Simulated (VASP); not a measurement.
An input for the unnamed code (written as the equivalent of a VASP run, and not itself run):

Unnamed-code input:
```yaml
crystal:
  lattice:
    - [3.7774967, -0.0188875, 0.0000000]
    - [-0.0188875, 3.7774967, 0.0000000]
    - [0.0000000, 0.0000000, 3.7774967]
  atoms:
    - { symbol: Cu, position: [0.0000000, 0.5000000, 0.5000000] }
    - { symbol: Cu, position: [0.5000000, 0.0000000, 0.5000000] }
    - { symbol: Cu, position: [0.5000000, 0.5000000, 0.0000000] }
    - { symbol: Au, position: [0.0000000, 0.0000000, 0.0000000] }
kpoints:
  mp_grid: { grid: [8, 8, 8] }
hamiltonian:
  xc: pbe
  pseudopotentials: { kind: paw }
scf:
  occupations: { method: methfessel_paxton, width: 0.1 }
  max_iter: 100
output: { forces: true, stress: true, eigenvalues: true }
```

Write the VASP files for the same calculation (PBE).

This is not unique; one that fits is 
### INCAR
```
ALGO=Normal
EDIFF=1E-7
ENCUT=480
GGA=PE
ISIF=2
ISMEAR=1
LASPH=.TRUE.
LCHARG=.FALSE.
LMAXMIX=6
LREAL=.FALSE.
LWAVE=.FALSE.
NELM=100
PREC=Accurate
SIGMA=0.1
SYSTEM=Cu3Au
```

File KPOINTS:
```
Automatic mesh
0
Gamma
8 8 8
0 0 0
```

### POSCAR
```
Cu3Au
1
    3.7774966849    -0.0188874834     0.0000000000
   -0.0188874834     3.7774966849     0.0000000000
    0.0000000000     0.0000000000     3.7774966849
Cu Au
3 1
Direct
  0.0000000000   0.5000000000   0.5000000000
  0.5000000000   0.0000000000   0.5000000000
  0.5000000000   0.5000000000   0.0000000000
  0.0000000000   0.0000000000   0.0000000000
```

POTCAR, in this order: Cu Au (PBE.64 set). Program: vasp_std.

The two are equivalent in intent, not identical: each code has its own PAW files, so the cut-off isn't converted (ENCUT is set for VASP's; basis.ecutwfc is left out, and the unnamed code then takes the one that its files recommend); the unnamed code stops its SCF on the density residual and VASP on the energy change (EDIFF).

The compound is Cu3Au in the L1_2 structure. This cell was strained or had an atom moved on purpose.
